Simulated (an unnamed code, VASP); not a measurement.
# InTe: VASP beside the unnamed code

Wanted: the spread between two codes on one cell, functional and k mesh. The cell is taken from a series of runs on this material, whose earlier steps may have relaxed, scaled, displaced or heated it; both programs get it as it stands.

Method: plane waves, with VASP 6.6.1 beside it; PBE, in the unnamed code.

### 1. Starting point

The cell holds 4 atoms: 2 In and 2 Te. Its edges and angles: a = 4.471 Å, b = 4.471 Å, c = 34.500 Å, α = 90.0°, β = 90.0°, γ = 120.0°. Vacuum lies along c.

Structure file:

```xyz
4
Lattice="4.4709 0.0000 0.0000 -2.2355 3.8719 0.0000 0.0000 0.0000 34.5000" Properties=species:S:1:pos:R:3
In    0.0000    2.5813   12.4146
In    0.0000    2.5813    9.5854
Te    2.2355    1.2906   13.7507
Te    2.2355    1.2906    8.2493
```

### 2. VASP: zone-centre phonons, PBE

Second derivatives magnify differences that forces hide, and they need a tight electronic threshold.

Lines of VASP's logs that name or quote its potential files are left out.

Input file INCAR:

```
SYSTEM = InTe
PREC = Accurate
ENCUT = 500
EDIFF = 1E-08
NELM = 120
ISMEAR = 0
SIGMA = 0.01
LREAL = .FALSE.
ALGO = Normal
GGA = PE
NBANDS = 25
LORBIT = 11
LWAVE = .FALSE.
LCHARG = .FALSE.
ISIF = 2
IBRION = 8
LASPH = .TRUE.
GGA_COMPAT = .FALSE.
EFERMI = MIDGAP
NELMDL = -8
KPAR = 2
```

Input file POSCAR:

```
InTe
1.0
    4.4709041289      0.0000000000      0.0000000000
   -2.2354520644      3.8719165535      0.0000000000
    0.0000000000      0.0000000000     34.5000080000
In Te
2 2
Direct
    0.3333333333      0.6666666667      0.3598432970
    0.3333333333      0.6666666667      0.2778377145
    0.6666666666      0.3333333334      0.3985706066
    0.6666666666      0.3333333334      0.2391104049
```

Input file KPOINTS:

```
Automatic mesh
0
Gamma
9 9 1
0 0 0
```

The projector-augmented-wave data sets are In_d and Te (PBE family, release 64).

Started as:

```sh
> mpirun -np 2 vasp_std
```

Numbers of over 12 decimals in the logs are rounded to 6 here.

Output:

```text
[banner, memory and clock lines left out]
running    2 mpi-ranks, on    1 nodes
 distrk:  each k-point on    1 cores,    2 groups
 distr:  one band on    1 cores,    1 groups

 POSCAR found type information on POSCAR InTe
 POSCAR found :  2 types and       4 ions
 LDA part: xc-table for (Slater+PW92), standard interpolation
 POSCAR, INCAR and KPOINTS ok, starting setup
 FFT: planning ... GRIDC
 FFT: planning ... GRID_SOFT
 FFT: planning ... GRID
 WAVECAR not read
 entering main loop
       N       E                     dE             d eps       ncg     rms          rms(c)
DAV:   1     0.263420380095E+03    0.26342E+03   -0.13675E+04   720   0.106E+03
DAV:   2     0.113609919379E+02   -0.25206E+03   -0.24809E+03   708   0.269E+02
DAV:   3    -0.121036699423E+02   -0.23465E+02   -0.23378E+02   791   0.104E+02
DAV:   4    -0.129250892633E+02   -0.82142E+00   -0.82090E+00   793   0.236E+01
DAV:   5    -0.129458630801E+02   -0.20774E-01   -0.20773E-01   919   0.350E+00
DAV:   6    -0.129466470774E+02   -0.78400E-03   -0.78399E-03   943   0.565E-01
DAV:   7    -0.129466708119E+02   -0.23735E-04   -0.23734E-04   975   0.856E-02
DAV:   8    -0.129466718633E+02   -0.10514E-05   -0.10509E-05   895   0.152E-02    0.666E+00
DAV:   9    -0.127554704761E+02    0.19120E+00   -0.41339E-01   785   0.756E+00    0.436E+00
DAV:  10    -0.127476761566E+02    0.77943E-02   -0.30912E-01   838   0.378E+00    0.908E-01
DAV:  11    -0.127418126861E+02    0.58635E-02   -0.28784E-02   767   0.180E+00    0.695E-01
DAV:  12    -0.127423269637E+02   -0.51428E-03   -0.43968E-03   788   0.370E-01    0.208E-01
DAV:  13    -0.127426738968E+02   -0.34693E-03   -0.39371E-04   776   0.120E-01    0.541E-02
DAV:  14    -0.127428416746E+02   -0.16778E-03   -0.15696E-04   674   0.588E-02    0.245E-02
[...]
DAV:  23    -0.127430935096E+02   -0.15390E-05   -0.87743E-09   558   0.337E-04    0.317E-04
DAV:  24    -0.127430941751E+02   -0.66550E-06   -0.22961E-08   527   0.394E-04    0.139E-04
DAV:  25    -0.127430945311E+02   -0.35595E-06    0.20508E-09   477   0.155E-04    0.479E-05
DAV:  26    -0.127430948799E+02   -0.34880E-06    0.10281E-09   444   0.136E-04    0.152E-04
DAV:  27    -0.127430949824E+02   -0.10253E-06    0.41939E-09   515   0.817E-05    0.208E-05
DAV:  28    -0.127430950350E+02   -0.52585E-07    0.46208E-09   487   0.586E-05    0.510E-05
DAV:  29    -0.127430950512E+02   -0.16217E-07    0.49450E-09   503   0.499E-05    0.886E-06
DAV:  30    -0.127430950552E+02   -0.39527E-08    0.49783E-09   437   0.280E-05
   1 F= -.12743095E+02 E0= -.12743095E+02  d E =0.000000E+00
 Linear response reoptimize wavefunctions to high precision
DAV:   1    -0.127430950563E+02   -0.11123E-08    0.49964E-09   411   0.178E-05
DAV:   2    -0.127430950564E+02   -0.85493E-10    0.49940E-09   356   0.111E-05
DAV:   3    -0.127430950563E+02    0.60027E-10    0.50009E-09   346   0.809E-06
 Linear response DOF=           4
 Linear response progress:
  Degree of freedom:   1/  4
       N       E                     dE             d eps       ncg     rms          rms(c)
RMM:   1    -0.232842321818E+00   -0.23284E+00   -0.13844E-01  2965   0.407E+00
RMM:   2    -0.235199192148E+00   -0.23569E-02   -0.14752E-02  3379   0.868E-01    0.937E-02
RMM:   3    -0.235198070274E+00    0.11219E-05   -0.17465E-03  3719   0.281E-01    0.425E-02
RMM:   4    -0.235045664647E+00    0.15241E-03   -0.16232E-04  3856   0.967E-02    0.269E-02
RMM:   5    -0.235002728277E+00    0.42936E-04   -0.23723E-05  3724   0.358E-02    0.572E-03
RMM:   6    -0.234986086372E+00    0.16642E-04   -0.48528E-07  3961   0.142E-02    0.173E-03
RMM:   7    -0.234984574769E+00    0.15116E-05    0.13083E-06  3974   0.515E-03    0.628E-04
RMM:   8    -0.234982982778E+00    0.15920E-05    0.47335E-07  4075   0.230E-03    0.244E-04
RMM:   9    -0.234982710920E+00    0.27186E-06    0.63123E-07  4349   0.102E-03    0.195E-04
RMM:  10    -0.234982681792E+00    0.29128E-07    0.49650E-07  4100   0.532E-04    0.449E-05
RMM:  11    -0.234982948532E+00   -0.26674E-06    0.37090E-07  4168   0.307E-04    0.756E-05
RMM:  12    -0.234982914060E+00    0.34472E-07    0.13105E-07  4205   0.174E-04    0.194E-04
RMM:  13    -0.234983026270E+00   -0.11221E-06    0.57170E-08  3954   0.113E-04    0.757E-05
RMM:  14    -0.234983029491E+00   -0.32210E-08    0.61392E-09  4277   0.724E-05    0.638E-05
 first order change of Fermi-energy   0.11451E-05
 force on displaced ion       1 direction 1 :  -3.712   0.000   0.000
 Linear response progress:
  Degree of freedom:   2/  4
       N       E                     dE             d eps       ncg     rms          rms(c)
RMM:   1    -0.247116640169E+00   -0.24712E+00   -0.13340E-01   859   0.418E+00
RMM:   2    -0.249818611323E+00   -0.27020E-02   -0.21088E-02   954   0.993E-01    0.120E-01
RMM:   3    -0.249630842540E+00    0.18777E-03   -0.25911E-03  1105   0.360E-01    0.537E-02
RMM:   4    -0.249381553327E+00    0.24929E-03   -0.27790E-04  1087   0.111E-01    0.350E-02
RMM:   5    -0.249225450724E+00    0.15610E-03   -0.41189E-05  1066   0.474E-02    0.104E-02
RMM:   6    -0.249200377114E+00    0.25074E-04   -0.11621E-05  1137   0.205E-02    0.512E-03
RMM:   7    -0.249209216211E+00   -0.88391E-05   -0.54984E-07  1112   0.827E-03    0.413E-03
RMM:   8    -0.249217116323E+00   -0.79001E-05   -0.29448E-07  1164   0.336E-03    0.334E-03
RMM:   9    -0.249218884768E+00   -0.17684E-05    0.16281E-06  1051   0.169E-03    0.826E-04
RMM:  10    -0.249221174714E+00   -0.22899E-05   -0.56383E-08  1121   0.966E-04    0.489E-04
RMM:  11    -0.249220282297E+00    0.89242E-06   -0.80912E-07  1243   0.489E-04    0.370E-04
RMM:  12    -0.249219627085E+00    0.65521E-06   -0.31517E-07  1093   0.355E-04    0.200E-04
RMM:  13    -0.249220264253E+00   -0.63717E-06   -0.15664E-07  1081   0.230E-04    0.144E-04
RMM:  14    -0.249220558246E+00   -0.29399E-06   -0.42866E-08  1071   0.245E-04    0.176E-04
RMM:  15    -0.249220809118E+00   -0.25087E-06   -0.96285E-08  1045   0.149E-04    0.870E-05
RMM:  16    -0.249220786094E+00    0.23024E-07    0.73294E-08  1181   0.956E-05    0.299E-05
RMM:  17    -0.249220698033E+00    0.88061E-07   -0.18938E-08  1185   0.663E-05    0.192E-05
RMM:  18    -0.249220717846E+00   -0.19814E-07    0.16098E-08  1180   0.482E-05    0.190E-05
RMM:  19    -0.249220755717E+00   -0.37871E-07    0.13233E-08  1189   0.438E-05    0.932E-06
RMM:  20    -0.249220740102E+00    0.15615E-07   -0.23706E-10  1214   0.320E-05    0.525E-06
RMM:  21    -0.249220732605E+00    0.74972E-08   -0.84226E-09  1185   0.283E-05    0.141E-06
 first order change of Fermi-energy   0.19342E+00
 force on displaced ion       1 direction 3 :   0.000  -0.000  -9.037
 Linear response progress:
  Degree of freedom:   3/  4
       N       E                     dE             d eps       ncg     rms          rms(c)
RMM:   1    -0.479004829649E-01   -0.47900E-01    0.59200E-02  3943   0.100E+00
RMM:   2    -0.461163841540E-01    0.17841E-02    0.63537E-04  3396   0.396E-01    0.915E-02
RMM:   3    -0.467051488273E-01   -0.58876E-03   -0.11699E-03  3871   0.144E-01    0.427E-02
RMM:   4    -0.468132961168E-01   -0.10815E-03   -0.10151E-04  3833   0.555E-02    0.275E-02
RMM:   5    -0.468766855687E-01   -0.63389E-04   -0.13426E-05  3784   0.221E-02    0.676E-03
RMM:   6    -0.468784365058E-01   -0.17509E-05   -0.75334E-07  3879   0.755E-03    0.334E-03
RMM:   7    -0.468743405560E-01    0.40959E-05   -0.28669E-07  3628   0.319E-03    0.613E-04
RMM:   8    -0.468764433914E-01   -0.21028E-05   -0.64290E-07  3940   0.114E-03    0.563E-04
RMM:   9    -0.468767192234E-01   -0.27583E-06    0.44281E-07  4214   0.416E-04    0.546E-04
RMM:  10    -0.468766718292E-01    0.47394E-07    0.36030E-07  3409   0.256E-04    0.103E-04
RMM:  11    -0.468768337815E-01   -0.16195E-06   -0.11025E-07  4139   0.938E-05    0.392E-05
RMM:  12    -0.468768312276E-01    0.25539E-08   -0.75819E-08  4119   0.421E-05    0.292E-05
 first order change of Fermi-energy   0.74520E-06
 force on displaced ion       3 direction 1 :  -3.870  -0.001  -0.000
 Linear response progress:
  Degree of freedom:   4/  4
       N       E                     dE             d eps       ncg     rms          rms(c)
RMM:   1    -0.702809733256E-01   -0.70281E-01    0.65750E-02  1143   0.979E-01
RMM:   2    -0.692859012807E-01    0.99507E-03   -0.20582E-04   944   0.369E-01    0.894E-02
RMM:   3    -0.693516271918E-01   -0.65726E-04   -0.45945E-04  1113   0.161E-01    0.461E-02
RMM:   4    -0.693620366765E-01   -0.10409E-04   -0.65202E-05  1136   0.485E-02    0.358E-02
RMM:   5    -0.693123742761E-01    0.49662E-04   -0.41105E-05  1101   0.282E-02    0.802E-03
RMM:   6    -0.693031008267E-01    0.92734E-05   -0.81004E-06  1104   0.967E-03    0.711E-03
RMM:   7    -0.693005687876E-01    0.25320E-05   -0.13538E-06  1098   0.415E-03    0.406E-03
RMM:   8    -0.692987403095E-01    0.18285E-05   -0.39413E-07  1054   0.234E-03    0.240E-03
RMM:   9    -0.693003059697E-01   -0.15657E-05   -0.54691E-07  1079   0.121E-03    0.609E-04
RMM:  10    -0.692997817697E-01    0.52420E-06   -0.64178E-07  1112   0.537E-04    0.288E-04
RMM:  11    -0.693008195397E-01   -0.10378E-05   -0.29929E-07  1116   0.327E-04    0.290E-04
RMM:  12    -0.693023482215E-01   -0.15287E-05    0.19772E-07   996   0.442E-04    0.287E-04
RMM:  13    -0.693023215955E-01    0.26626E-07   -0.10115E-07  1156   0.123E-04    0.189E-04
RMM:  14    -0.693030340504E-01   -0.71245E-06   -0.14893E-07  1077   0.261E-04    0.964E-05
RMM:  15    -0.693030669753E-01   -0.32925E-07    0.59231E-08  1138   0.913E-05    0.569E-05
RMM:  16    -0.693029542310E-01    0.11274E-06    0.26735E-08  1168   0.886E-05    0.220E-05
RMM:  17    -0.693029307604E-01    0.23471E-07    0.34103E-08  1186   0.372E-05    0.286E-05
RMM:  18    -0.693029096171E-01    0.21143E-07   -0.34899E-08  1142   0.483E-05    0.151E-05
RMM:  19    -0.693029158805E-01   -0.62634E-08   -0.20166E-08  1161   0.217E-05    0.883E-06
 first order change of Fermi-energy  -0.18937E+00
 force on displaced ion       3 direction 3 :  -0.000   0.000  -4.675
 Linear response finished
```

From OUTCAR (step 2):

```text
ion  position               nearest neighbor table
   1  0.333  0.667  0.360-   2 2.83   3 2.91   3 2.91   3 2.91
   2  0.333  0.667  0.278-   1 2.83   4 2.91   4 2.91   4 2.91
   3  0.667  0.333  0.399-   1 2.91   1 2.91   1 2.91
   4  0.667  0.333  0.239-   2 2.91   2 2.91   2 2.91

  LATTYP: Found a hexagonal cell.
 ALAT       =     4.4709041289
 C/A-ratio  =     7.7165617972

 Subroutine GETGRP returns: Found 12 space group operations
 (whereof  6 operations were pure point group operations)

The static configuration has the point symmetry C_3v.
 The point group associated with its full space group is D_3h.

 Found     12 irreducible k-points:

   k-points           NKPTS =     12   k-points in BZ     NKDIM =     12   number of bands    NBANDS=     25

   dimension x,y,z NGX =    36 NGY =   36 NGZ =  252
   dimension x,y,z NGXF=    72 NGYF=   72 NGZF=  504

   ENCUT  =  500.0 eV  36.75 Ry    6.06 a.u.   8.15  8.15 62.90*2*pi/ulx,y,z

   NELECT =      38.0000    total number of electrons

 k-points in reciprocal lattice and weights: Automatic mesh
   0.00000000  0.00000000  0.00000000       0.012
   0.11111111 -0.00000000  0.00000000       0.074
   0.22222222 -0.00000000  0.00000000       0.074
   0.33333333 -0.00000000  0.00000000       0.074
   0.44444444 -0.00000000  0.00000000       0.074
   0.11111111  0.11111111  0.00000000       0.074
   0.22222222  0.11111111  0.00000000       0.148
   0.33333333  0.11111111  0.00000000       0.148
   0.44444444  0.11111111  0.00000000       0.074
   0.22222222  0.22222222  0.00000000       0.074
   0.33333333  0.22222222  0.00000000       0.148
   0.33333333  0.33333333  0.00000000       0.025

 average (electrostatic) potential at core
       1-103.9443       2-103.9443       3 -96.7839       4 -96.7839

  Total       -1.0152429     -1.0152429      0.0121105     -0.0000000      0.0000000     -0.0000000
  in kB       -2.7235790     -2.7235790      0.0324887     -0.0000000      0.0000000     -0.0000000
  external PRESSURE =      -1.8048898 kB  Pullay stress =       0.0000000 kB

  energy-cutoff  :      500.00
  volume of cell :      597.23
      direct lattice vectors                 reciprocal lattice vectors
     4.470904129  0.000000000  0.000000000     0.223668406  0.129135014  0.000000000
    -2.235452064  3.871916554  0.000000000     0.000000000  0.258270029  0.000000000
     0.000000000  0.000000000 34.500008000     0.000000000  0.000000000  0.028985501

 POSITION                                       TOTAL-FORCE (eV/Angst)
 -----------------------------------------------------------------------------------
     -0.00000      2.58128     12.41460        -0.000000     -0.000000     -0.009744
     -0.00000      2.58128      9.58540        -0.000000     -0.000000      0.009744
      2.23545      1.29064     13.75069         0.000000      0.000000      0.011356
      2.23545      1.29064      8.24931         0.000000      0.000000     -0.011356
 -----------------------------------------------------------------------------------
    total drift:                                0.000000     -0.000000     -0.000004

 Eigenvectors and eigenvalues of the dynamical matrix
 ----------------------------------------------------

   1 f  =    5.651434 THz    35.509007 2PiTHz  188.511545 cm-1    23.372442 meV
             X         Y         Z           dx          dy          dz
     -0.000000  2.581278 12.414597    -0.000000   -0.000000   -0.658354
     -0.000000  2.581278  9.585403    -0.000000   -0.000000    0.658354
      2.235452  1.290639 13.750689     0.000000    0.000000    0.258013
      2.235452  1.290639  8.249311     0.000000    0.000000   -0.258013

   2 f  =    4.368069 THz    27.445389 2PiTHz  145.703107 cm-1    18.064875 meV
             X         Y         Z           dx          dy          dz
     -0.000000  2.581278 12.414597    -0.000000    0.000000   -0.513744
     -0.000000  2.581278  9.585403    -0.000000    0.000000   -0.513744
      2.235452  1.290639 13.750689     0.000000   -0.000000    0.485867
      2.235452  1.290639  8.249311     0.000000   -0.000000    0.485867

   3 f  =    3.928719 THz    24.684869 2PiTHz  131.047955 cm-1    16.247868 meV
             X         Y         Z           dx          dy          dz
     -0.000000  2.581278 12.414597     0.403018    0.316903    0.000000
     -0.000000  2.581278  9.585403     0.403018    0.316903    0.000000
      2.235452  1.290639 13.750689    -0.382807   -0.301011    0.000000
      2.235452  1.290639  8.249311    -0.382807   -0.301011   -0.000000

   4 f  =    3.928719 THz    24.684869 2PiTHz  131.047955 cm-1    16.247868 meV
             X         Y         Z           dx          dy          dz
     -0.000000  2.581278 12.414597    -0.316903    0.403018   -0.000000
     -0.000000  2.581278  9.585403    -0.316903    0.403018    0.000000
      2.235452  1.290639 13.750689     0.301011   -0.382807   -0.000000
      2.235452  1.290639  8.249311     0.301011   -0.382807   -0.000000

   5 f  =    3.790040 THz    23.813525 2PiTHz  126.422132 cm-1    15.674340 meV
             X         Y         Z           dx          dy          dz
     -0.000000  2.581278 12.414597     0.395694    0.311148   -0.000000
     -0.000000  2.581278  9.585403    -0.395694   -0.311148    0.000000
      2.235452  1.290639 13.750689    -0.390369   -0.306961   -0.000000
      2.235452  1.290639  8.249311     0.390369    0.306961    0.000000

   6 f  =    3.790040 THz    23.813525 2PiTHz  126.422132 cm-1    15.674340 meV
             X         Y         Z           dx          dy          dz
     -0.000000  2.581278 12.414597     0.311148   -0.395694   -0.000000
     -0.000000  2.581278  9.585403    -0.311148    0.395694    0.000000
      2.235452  1.290639 13.750689    -0.306961    0.390369   -0.000000
      2.235452  1.290639  8.249311     0.306961   -0.390369   -0.000000

   7 f  =    2.315727 THz    14.550143 2PiTHz   77.244346 cm-1     9.577074 meV
             X         Y         Z           dx          dy          dz
     -0.000000  2.581278 12.414597     0.000000    0.000000    0.258013
     -0.000000  2.581278  9.585403    -0.000000   -0.000000   -0.258013
      2.235452  1.290639 13.750689     0.000000    0.000000    0.658354
      2.235452  1.290639  8.249311    -0.000000   -0.000000   -0.658354

   8 f  =    0.911672 THz     5.728204 2PiTHz   30.410103 cm-1     3.770371 meV
             X         Y         Z           dx          dy          dz
     -0.000000  2.581278 12.414597    -0.390358   -0.306975   -0.000000
     -0.000000  2.581278  9.585403     0.390358    0.306975   -0.000000
      2.235452  1.290639 13.750689    -0.395683   -0.311162   -0.000000
      2.235452  1.290639  8.249311     0.395683    0.311162   -0.000000

   9 f  =    0.911672 THz     5.728204 2PiTHz   30.410103 cm-1     3.770371 meV
             X         Y         Z           dx          dy          dz
     -0.000000  2.581278 12.414597     0.306975   -0.390358    0.000000
     -0.000000  2.581278  9.585403    -0.306975    0.390358    0.000000
      2.235452  1.290639 13.750689     0.311162   -0.395683    0.000000
      2.235452  1.290639  8.249311    -0.311162    0.395683    0.000000

  10 f/i=    0.002585 THz     0.016243 2PiTHz    0.086232 cm-1     0.010691 meV
             X         Y         Z           dx          dy          dz
     -0.000000  2.581278 12.414597     0.239242    0.424161   -0.000000
     -0.000000  2.581278  9.585403     0.239242    0.424161   -0.000000
      2.235452  1.290639 13.750689     0.251873    0.446555   -0.000000
      2.235452  1.290639  8.249311     0.251873    0.446555   -0.000000

  11 f/i=    0.002585 THz     0.016243 2PiTHz    0.086232 cm-1     0.010691 meV
             X         Y         Z           dx          dy          dz
     -0.000000  2.581278 12.414597    -0.424161    0.239242    0.000000
     -0.000000  2.581278  9.585403    -0.424161    0.239242    0.000000
      2.235452  1.290639 13.750689    -0.446555    0.251873    0.000000
      2.235452  1.290639  8.249311    -0.446555    0.251873    0.000000

  12 f/i=    0.006592 THz     0.041419 2PiTHz    0.219888 cm-1     0.027263 meV
             X         Y         Z           dx          dy          dz
     -0.000000  2.581278 12.414597    -0.000000    0.000000   -0.485867
     -0.000000  2.581278  9.585403    -0.000000    0.000000   -0.485867
      2.235452  1.290639 13.750689    -0.000000    0.000000   -0.513744
      2.235452  1.290639  8.249311    -0.000000    0.000000   -0.513744

 ELASTIC MODULI CONTR FROM IONIC RELAXATION (kBar)
 Direction    XX          YY          ZZ          XY          YZ          ZX
 --------------------------------------------------------------------------------
 XX         -50.0725    -24.4256    -36.5812     -0.0000      0.0000      0.0000
 YY         -24.4256    -50.0725    -36.5812     -0.0000     -0.0000     -0.0000
 ZZ         -36.5812    -36.5812   -145.0430     -0.0000      0.0000     -0.0000
 XY          -0.0000     -0.0000     -0.0000    -12.8235      0.0000      0.0000
 YZ          -0.0000      0.0000      0.0000      0.0000    -37.9235     -0.0000
 ZX           0.0000     -0.0000     -0.0000      0.0000     -0.0000    -75.2625
 --------------------------------------------------------------------------------
```

(Part 1 of 2 ends here.)

[Lines on the potential files, build, host, timing and source positions are cut from VASP's logs without a mark.]

[Logs are printed without paths, hosts, clocks, repeated set-up lines and the standing remarks that a program may print on its own settings, such as how far it seeks lower states.]

[Hosts, paths, dates, database ids (printed as entryN), source tags and the programs' standing remarks are cut or masked in the printed files.]

[VASP runs that did not converge can be left out without a line of their own.]
